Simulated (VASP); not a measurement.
# WC6O6 in VASP: single point with r2SCAN+D4

Aim: the single point of WC6O6 with r2SCAN+D4.

Everything below comes from runs of VASP 6.6.1. Logs are shortened: lines on timing, memory, paths and dates and some standing lists are left out, and cuts for length are marked.

## (1) The structure

The cell holds a molecule in a box, 13 atoms: a = 15.000 Å, b = 15.000 Å, c = 15.000 Å, α = 90.00°, β = 90.00°, γ = 90.00°.

## (2) Single point, r2SCAN+D4

Contents of POSCAR:

```
WC6O6
1.0
   15.0000000000      0.0000000000      0.0000000000
    0.0000000000     15.0000000000      0.0000000000
    0.0000000000      0.0000000000     15.0000000000
W C O
1 6 6
Direct
    0.5000000000      0.5000000000      0.5000000000
    0.6366511275      0.5000000000      0.5000000000
    0.3633488725      0.5000000000      0.5000000000
    0.5000000000      0.6366511275      0.5000000000
    0.5000000000      0.3633488725      0.5000000000
    0.5000000000      0.5000000000      0.6366511275
    0.5000000000      0.5000000000      0.3633488725
    0.7128337192      0.5000000000      0.5000000000
    0.2871662808      0.5000000000      0.5000000000
    0.5000000000      0.7128337192      0.5000000000
    0.5000000000      0.2871662808      0.5000000000
    0.5000000000      0.5000000000      0.7128337192
    0.5000000000      0.5000000000      0.2871662808
```

Contents of INCAR.step1:

```
SYSTEM = WC6O6
PREC = Accurate
ENCUT = 520
ISMEAR = 0
SIGMA = 0.05
LREAL = .False.
LASPH = .True.
NELM = 100
NBANDS = 49
GGA = PE
ALGO = Normal
EDIFF = 1E-4
LWAVE = .True.
LCHARG = .False.
```

Contents of INCAR.step2:

```
SYSTEM = WC6O6
PREC = Accurate
ENCUT = 520
EDIFF = 1E-7
ISMEAR = 0
SIGMA = 0.05
LREAL = .False.
LASPH = .True.
NELM = 100
ALGO = Normal
ISIF = 2
LWAVE = .False.
LCHARG = .True.
METAGGA = R2SCAN
LMIXTAU = .True.
IVDW = 13
VDW_S6 = 1.0
VDW_S8 = 0.6018749
VDW_A1 = 0.51559235
VDW_A2 = 5.77342911
LELF = .True.
LVHAR = .True.
NBANDS = 49
ISTART = 1
```

Contents of KPOINTS:

```
Automatic mesh
0
Gamma
  1 1 1
  0 0 0
```

Potentials or basis: VASP PAW PBE potentials, release 64 (W_sv, C, O).

Run with:

```sh
$ cat potpaw_PBE.64/W_sv/POTCAR potpaw_PBE.64/C/POTCAR potpaw_PBE.64/O/POTCAR > POTCAR
$ cp INCAR.step1 INCAR
$ mpirun -np 1 vasp_gam > vasp.out
$ cp INCAR.step2 INCAR
$ mpirun -np 1 vasp_gam > vasp.out
```

OUTCAR:

```text
SYSTEM = WC6O6
   PREC = Accurate
   ENCUT = 520
   EDIFF = 1E-7
   ISMEAR = 0
   LREAL = .False.
   LASPH = .True.
   NELM = 100
   ISIF = 2
   METAGGA = R2SCAN
   IVDW = 13
   ISTART = 1

 ion  position               nearest neighbor table
   1  0.500  0.500  0.500-   2 2.05   3 2.05   4 2.05   5 2.05   6 2.05   7 2.05
   2  0.637  0.500  0.500-   8 1.14   1 2.05
   3  0.363  0.500  0.500-   9 1.14   1 2.05
   4  0.500  0.637  0.500-  10 1.14   1 2.05
   5  0.500  0.363  0.500-  11 1.14   1 2.05
   6  0.500  0.500  0.637-  12 1.14   1 2.05
   7  0.500  0.500  0.363-  13 1.14   1 2.05
   8  0.713  0.500  0.500-   2 1.14
   9  0.287  0.500  0.500-   3 1.14
  10  0.500  0.713  0.500-   4 1.14
  11  0.500  0.287  0.500-   5 1.14
  12  0.500  0.500  0.713-   6 1.14
  13  0.500  0.500  0.287-   7 1.14

  LATTYP: Found a simple cubic cell.
 ALAT       =    15.0000000000

  Lattice vectors:

 A1 = (  15.0000000000,   0.0000000000,   0.0000000000)
 A2 = (   0.0000000000,  15.0000000000,   0.0000000000)
 A3 = (   0.0000000000,   0.0000000000,  15.0000000000)

Analysis of symmetry for initial positions (statically):
=====================================================================
 Subroutine PRICEL returns:
 Original cell was already a primitive cell.

 Routine SETGRP: Setting up the symmetry group for a
 simple cubic supercell.

 Subroutine GETGRP returns: Found 48 space group operations
 (whereof 48 operations were pure point group operations)
 out of a pool of 48 trial point group operations.

The static configuration has the point symmetry O_h .

Analysis of symmetry for dynamics (positions and initial velocities):
=====================================================================
 Subroutine PRICEL returns:
 Original cell was already a primitive cell.

 Routine SETGRP: Setting up the symmetry group for a
 simple cubic supercell.

 Subroutine GETGRP returns: Found 48 space group operations
 (whereof 48 operations were pure point group operations)
 out of a pool of 48 trial point group operations.

The dynamic configuration has the point symmetry O_h .

 Subroutine INISYM returns: Found 48 space group operations
 (whereof 48 operations are pure point group operations),
 and found     1 'primitive' translations

----------------------------------------------------------------------------------------

                                     Primitive cell

  volume of cell :    3375.0000

  direct lattice vectors                    reciprocal lattice vectors
    15.000000000  0.000000000  0.000000000     0.066666667  0.000000000  0.000000000
     0.000000000 15.000000000  0.000000000     0.000000000  0.066666667  0.000000000
     0.000000000  0.000000000 15.000000000     0.000000000  0.000000000  0.066666667

  length of vectors
    15.000000000 15.000000000 15.000000000     0.066666667  0.066666667  0.066666667

  position of ions in fractional coordinates (direct lattice)
     0.500000000  0.500000000  0.500000000
     0.636651128  0.500000000  0.500000000
     0.363348872  0.500000000  0.500000000
     0.500000000  0.636651128  0.500000000
     0.500000000  0.363348872  0.500000000
     0.500000000  0.500000000  0.636651128
     0.500000000  0.500000000  0.363348872
     0.712833719  0.500000000  0.500000000
     0.287166281  0.500000000  0.500000000
     0.500000000  0.712833719  0.500000000
     0.500000000  0.287166281  0.500000000
     0.500000000  0.500000000  0.712833719
     0.500000000  0.500000000  0.287166281

  ion indices of the primitive-cell ions
   primitive index   ion index
                 1           1
                 2           2
                 3           3
                 4           4
                 5           5
                 6           6
                 7           7
                 8           8
                 9           9
                10          10
                11          11
                12          12
                13          13

----------------------------------------------------------------------------------------

 KPOINTS: Automatic mesh

Automatic generation of k-mesh.
 Grid dimensions read from file:
 generate k-points for:    1    1    1

 Generating k-lattice:

  Cartesian coordinates                     Fractional coordinates (reciprocal lattice)
     0.066666667  0.000000000  0.000000000     1.000000000  0.000000000  0.000000000
     0.000000000  0.066666667  0.000000000     0.000000000  1.000000000  0.000000000
     0.000000000  0.000000000  0.066666667     0.000000000  0.000000000  1.000000000

  Length of vectors
     0.066666667  0.066666667  0.066666667

  Shift w.r.t. Gamma in fractional coordinates (k-lattice)
     0.000000000  0.000000000  0.000000000

 Subroutine IBZKPT returns following result:
 ===========================================

 Found      1 irreducible k-points:

 Following reciprocal coordinates:
            Coordinates               Weight
  0.000000  0.000000  0.000000      1.000000
   k-points           NKPTS =      1   k-points in BZ     NKDIM =      1   number of bands    NBANDS=     49
   number of dos      NEDOS =    301   number of ions     NIONS =     13
   total plane-waves  NPLWV = ******
   dimension x,y,z NGX =   112 NGY =  112 NGZ =  112
   dimension x,y,z NGXF=   224 NGYF=  224 NGZF=  224
   ions per type =               1   6   6
   NGX,Y,Z   is equivalent  to a cutoff of  12.41, 12.41, 12.41 a.u.
   NGXF,Y,Z  is equivalent  to a cutoff of  24.83, 24.83, 24.83 a.u.
 SYSTEM =  WC6O6
   PREC   = accura    normal or accurate (medium, high low for compatibility)
   ISTART =      1    job   : 0-new  1-cont  2-samecut
   ICHARG =      0    charge: 1-file 2-atom 10-const
   ISPIN  =      1    spin polarized calculation?
   LNONCOLLINEAR =      F non collinear calculations
   LSORBIT =      F    spin-orbit coupling
   LASPH  =      T    aspherical Exc in radial PAW
   ENCUT  =  520.0 eV  38.22 Ry    6.18 a.u.  27.89 27.89 27.89*2*pi/ulx,y,z
   NELM   =    100;   NELMIN=  2; NELMDL=  0     # of ELM steps
   EDIFF  = 0.1E-06   stopping-criterion for ELM
   LREAL  =      F    real-space projection
   EDIFFG = 0.1E-05   stopping-criterion for IOM
   NSW    =      0    number of steps for IOM
   IBRION =     -1    ionic relax: 0-MD 1-quasi-New 2-CG
   NFREE  =      0    steps in history (QN), initial steepest desc. (CG)
   ISIF   =      2    stress and relaxation
   ISYM   =      2    0-nonsym 1-usesym 2-fastsym
   POTIM  = 0.5000    time-step for ionic-motion
   TEBEG  =    0.0;   TEEND  =   0.0 temperature during run
   PSTRESS=    0.0 pullay stress
   NELECT =      74.0000    total number of electrons
   NUPDOWN=      -1.0000    fix difference up-down
   EMIN   =  10.00;   EMAX   =-10.00  energy-range for DOS
   EFERMI =   0.00;   METHOD = LEGACY
   ISMEAR =     0;   SIGMA  =   0.05  broadening in eV -4-tet -1-fermi 0-gaus
   EFERMI_NEDOS =   21; number of points for ismear=-14 and -15
   IALGO  =     38    algorithm
   IMIX   =      4    mixing-type and parameters
     AMIX     =   0.40;   BMIX     =  1.00
     AMIX_MAG =   1.60;   BMIX_MAG =  1.00
  volume/ion in A,a.u.               =     259.62      1751.97
  Fermi-wavevector in a.u.,A,eV,Ry     =   0.458206  0.865884  2.856581  0.209953
  Thomas-Fermi vector in A             =   1.443392
   LORBIT       =      0    0 simple, 1 ext, 2 COOP (PROOUT), +10 PAW based schemes
   METAGGA = R2SCAN    functional components
   LHFCALC =     F    Hartree Fock is set to
   AEXX    =    0.0000 exact exchange contribution
   IVDW    =    13    specifies the selected vdW correction
   LEPSILON=     F    determine dielectric tensor
   LRPA    =     F    only Hartree local field effects (RPA)
 non-spin polarized calculation
 Gauss-broadening in eV      SIGMA  =   0.05
  energy-cutoff  :      520.00
  volume of cell :     3375.00
 maximum number of plane-waves:     45440
 NGX is ok and might be reduce to   112
   NGX = 55   NGY = 55   NGZ = 55

 number of electron      73.9999970 magnetization

 Free energy of the ion-electron system (eV)
  ---------------------------------------------------
  ext. energy  EPLUGINS =         0.00000000
  ---------------------------------------------------
  free energy    TOTEN  =      -155.34334733 eV

  energy without entropy =     -155.34334733  energy(sigma->0) =     -155.34334733

 E-fermi :  -5.9830     XC(G=0):  -0.6593

 val. band max:       -6.2598838851   @ k =   0.0000   0.0000   0.0000
 cond. band min:      -2.4187039444   @ k =   0.0000   0.0000   0.0000
 fundamental gap:      3.8411799407
 Fermi energy:        -5.9829976287

 k-point     1 :       0.0000    0.0000    0.0000
  band No.  band energies     occupation
      1     -79.7410      2.00000
      2     -43.5213      2.00000
      3     -43.5213      2.00000
      4     -43.5213      2.00000
      5     -30.2721      2.00000
      6     -30.2532      2.00000
      7     -30.2532      2.00000
      8     -30.2532      2.00000
      9     -30.2494      2.00000
     10     -30.2494      2.00000
     11     -15.7871      2.00000
     12     -14.6782      2.00000
     13     -14.6782      2.00000
     14     -14.3967      2.00000
     15     -14.3967      2.00000
     16     -14.3967      2.00000
     17     -12.7093      2.00000
     18     -12.1321      2.00000
     19     -12.1321      2.00000
     20     -12.1321      2.00000
     21     -12.0537      2.00000
     22     -12.0537      2.00000
     23     -11.9203      2.00000
     24     -11.9202      2.00000
     25     -11.9202      2.00000
     26     -11.6951      2.00000
     27     -11.6951      2.00000
     28     -11.6951      2.00000
     29     -11.5494      2.00000
     30     -11.5494      2.00000
     31     -11.5494      2.00000
     32     -10.3996      2.00000
     33     -10.3996      2.00000
     34     -10.3996      2.00000
     35      -6.2599      2.00000
     36      -6.2599      2.00000
     37      -6.2599      2.00000
     38      -2.4187      0.00000
     39      -2.4187      0.00000
     40      -2.4187      0.00000
     41      -1.8148      0.00000
     42      -1.8148      0.00000
     43      -1.8148      0.00000
     44      -0.6008      0.00000
     45      -0.6008      0.00000
     46      -0.6008      0.00000
     47       0.1260      0.00000
     48       0.7823      0.00000
     49       0.8468      0.00000

------------------------ aborting loop because EDIFF is reached ----------------------------------------

  DFT-D4 for vdW energy calculation

  Edisp (eV):   -0.14741

  FORCE on cell =-STRESS in cart. coord.  units (eV):
  Direction    XX          YY          ZZ          XY          YZ          ZX
  --------------------------------------------------------------------------------------
  -------------------------------------------------------------------------------------
  Total       1.96946     1.96946     1.96946     0.00000     0.00000     0.00000
  in kB       0.93494     0.93494     0.93494     0.00000     0.00000     0.00000
  external pressure =        0.93 kB  Pullay stress =        0.00 kB

 VOLUME and BASIS-vectors are now :
 -----------------------------------------------------------------------------
  energy-cutoff  :      520.00
  volume of cell :     3375.00
      direct lattice vectors                 reciprocal lattice vectors
    15.000000000  0.000000000  0.000000000     0.066666667  0.000000000  0.000000000
     0.000000000 15.000000000  0.000000000     0.000000000  0.066666667  0.000000000
     0.000000000  0.000000000 15.000000000     0.000000000  0.000000000  0.066666667

 POSITION                                       TOTAL-FORCE (eV/Angst)
 -----------------------------------------------------------------------------------
      7.50000      7.50000      7.50000         0.000000      0.000000      0.000000
      9.54977      7.50000      7.50000        -0.966939     -0.000000     -0.000000
      5.45023      7.50000      7.50000         0.966939      0.000000      0.000000
      7.50000      9.54977      7.50000         0.000000     -0.966939     -0.000000
      7.50000      5.45023      7.50000         0.000000      0.966939      0.000000
      7.50000      7.50000      9.54977         0.000000      0.000000     -0.966939
      7.50000      7.50000      5.45023         0.000000     -0.000000      0.966939
     10.69251      7.50000      7.50000         0.973910      0.000000      0.000000
      4.30749      7.50000      7.50000        -0.973910     -0.000000     -0.000000
      7.50000     10.69251      7.50000         0.000000      0.973910     -0.000000
      7.50000      4.30749      7.50000         0.000000     -0.973910      0.000000
      7.50000      7.50000     10.69251         0.000000      0.000000      0.973910
      7.50000      7.50000      4.30749         0.000000     -0.000000     -0.973910
 -----------------------------------------------------------------------------------
    total drift:                                0.000000      0.000000     -0.000000

  FREE ENERGIE OF THE ION-ELECTRON SYSTEM (eV)
  ---------------------------------------------------
  free  energy   TOTEN  =      -155.4907566773 eV

  energy  without entropy=     -155.4907566773  energy(sigma->0) =     -155.49075668
```

Run time: 41 min. Hardware: 1 thread of AMD EPYC 7R13 (Zen 3), shared host; peak memory 2.7 GiB.

What came out:

```yaml
Free_energy: -155.4908 eV
Largest_force: 0.974 eV/Å
Gap_between_the_frontier_levels: 3.84 eV
Dispersion_energy_per_atom: -0.011 eV
```

Forces on the atoms (eV/Å):
```
W    0.000  0.000  0.000
C   -0.967  0.000  0.000
C    0.967  0.000  0.000
C    0.000 -0.967  0.000
C    0.000  0.967  0.000
C    0.000  0.000 -0.967
C    0.000  0.000  0.967
O    0.974  0.000  0.000
O   -0.974  0.000  0.000
O    0.000  0.974  0.000
O    0.000 -0.974  0.000
O    0.000  0.000  0.974
O    0.000  0.000 -0.974
```

Levels at points of the mesh, in eV from the valence-band top:
| k point | band 34 | band 35 | band 36 | band 37 | band 38 | band 39 | band 40 | band 41 |
| --- | --- | --- | --- | --- | --- | --- | --- | --- |
| (0.00, 0.00, 0.00) | -4.14 | 0.00 | 0.00 | 0.00 | 3.84 | 3.84 | 3.84 | 4.45 |

Caveat: the standard files for N, O and F lose accuracy on very short bonds; the PAW data sets were made with another functional, which shifts forces and pressure a little; spin-orbit coupling is left out, which moves the levels of the heavy elements. r2SCAN opens gaps a little over a GGA but as a rule still falls short of measured ones.
